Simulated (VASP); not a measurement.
All values below come from RPA correlation on PBE orbitals, VASP's PBE PAW potentials (set 64) (plane waves; VASP).

Input for VASP

### KPOINTS
```
Automatic mesh
0
Gamma
4 4 4
0 0 0
```

**INCAR**
```
SYSTEM = InN
PREC = Normal
ENCUT = 500
ALGO = ACFDT
LREAL = .FALSE.
LASPH = .TRUE.
ISMEAR = 0
SIGMA = 0.01
GGA = PE
LWAVE = .FALSE.
LCHARG = .FALSE.
NBANDS = 817
NOMEGA = 12
ENCUTGW = 300
```

File POSCAR:
```
InN
1.0
  0.0000000000   2.4900000000   2.4900000000
  2.4900000000   0.0000000000   2.4900000000
  2.4900000000   2.4900000000   0.0000000000
In N
1 1
Cart
  0.0000000000   0.0000000000   0.0000000000
  1.2450000000   1.2450000000   1.2450000000
```

POTCAR, in this order: In_d_GW N_GW_new (PBE.64 set). Program: vasp_std. Read from the step before: WAVECAR, WAVEDER.

What VASP printed:

**OSZICAR**
```
energies w=
    0.000    0.105    0.000    0.349    0.000    0.711    0.000    1.330
    0.000    2.467    0.000    4.650    0.000    9.000    0.000   18.000
    0.000   37.453    0.000   81.845    0.000  191.822    0.000  534.887
NQ=   1    0.0000    0.0000    0.0000,
 performed       5392000 updates of chi_q(r,r)
NQ=   2    0.2500    0.0000    0.0000,
 performed      10784000 updates of chi_q(r,r)
NQ=   3    0.5000    0.0000    0.0000,
 performed      16176000 updates of chi_q(r,r)
NQ=   4    0.2500    0.2500    0.0000,
 performed      21568000 updates of chi_q(r,r)
NQ=   5    0.5000    0.2500    0.0000,
 performed      26960000 updates of chi_q(r,r)
NQ=   6   -0.2500    0.2500    0.0000,
 performed      32352000 updates of chi_q(r,r)
NQ=   7    0.5000    0.5000    0.0000,
 performed      37744000 updates of chi_q(r,r)
NQ=   8   -0.2500    0.5000    0.2500,
 performed      43136000 updates of chi_q(r,r)
```

### OUTCAR
```


      cutoff energy     smooth cutoff   RPA   correlation   Hartree contr. to MP2
---------------------------------------------------------------------------------
            300.000           240.000      -26.6315169922      -44.6540801224
            285.714           228.571      -26.5210792841      -44.5303816196
            272.109           217.687      -26.3996940239      -44.3925454614
            259.151           207.321      -26.2643377963      -44.2365765235
            246.811           197.449      -26.1171913593      -44.0643639255
            235.058           188.046      -25.9538477341      -43.8700088200
            223.865           179.092      -25.7759326265      -43.6548338541
            213.204           170.564      -25.5834685777      -43.4181673481
  linear regression
  converged value                          -28.2116059211      -46.5251698825
```
(Selected blocks of OUTCAR.)

The mesh is coarse, so the correlation energy is not converged in k-points.

The compound is InN in the zinc blende structure, a metastable form; wurtzite is the usual one. The cell was not relaxed at this level. The k-mesh is coarse (spacing up to 0.55 per Å, 2π included), so the numbers may not be converged in it.
